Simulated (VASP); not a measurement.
OSZICAR of a VASP run on CaPd (atoms displaced from the cubic CsCl-type structure, Pm-3m):

File OSZICAR:
```
       N       E                     dE             d eps       ncg     rms          rms(c)
DAV:   1     0.989077078051E+02    0.98908E+02   -0.76478E+03  3150   0.936E+02
DAV:   2    -0.768524640836E+01   -0.10659E+03   -0.10310E+03  3772   0.261E+02
DAV:   3    -0.101844025475E+02   -0.24992E+01   -0.24794E+01  4462   0.412E+01
DAV:   4    -0.102504896655E+02   -0.66087E-01   -0.66064E-01  4084   0.577E+00
DAV:   5    -0.102518714085E+02   -0.13817E-02   -0.13817E-02  4520   0.722E-01    0.479E+00
DAV:   6    -0.101043781773E+02    0.14749E+00   -0.25451E+00  3532   0.119E+01    0.251E+00
DAV:   7    -0.100024671536E+02    0.10191E+00   -0.43416E-01  3526   0.538E+00    0.139E+00
DAV:   8    -0.999063114743E+01    0.11836E-01   -0.38450E-02  4712   0.149E+00    0.297E-01
DAV:   9    -0.998948774085E+01    0.11434E-02   -0.63944E-03  3936   0.671E-01    0.615E-02
DAV:  10    -0.998951343656E+01   -0.25696E-04   -0.27451E-04  3986   0.168E-01    0.378E-02
DAV:  11    -0.998950754433E+01    0.58922E-05   -0.26850E-05  4090   0.572E-02    0.619E-03
DAV:  12    -0.998950755162E+01   -0.72862E-08   -0.22786E-06  3280   0.134E-02
   1 F= -.99895076E+01 E0= -.99871898E+01  d E =-.463550E-02
```

Which electronic solver shows in the log?

It is blocked Davidson (ALGO = Normal, or the opening steps of other solvers). The INCAR had ALGO = Normal.

Can the final energy be trusted as converged?

The calculation finished and met its thresholds. It stopped with EDIFF = 1E-6, NELM = 100 (LDA (Ceperley-Alder, Perdew-Zunger), plane waves, VASP's LDA PAW potentials (set 64)).

The structure comes from a computed database's CaPd entry; how it stands against other phases isn't given here. The cell was not relaxed at this level, atoms are displaced from their ideal sites, and the lattice was scaled by 0.98 before the run, which changes the volume by -5.9 %. The k-mesh is coarse (spacing up to 0.30 per Å, 2π included), so the numbers may not be converged in it.
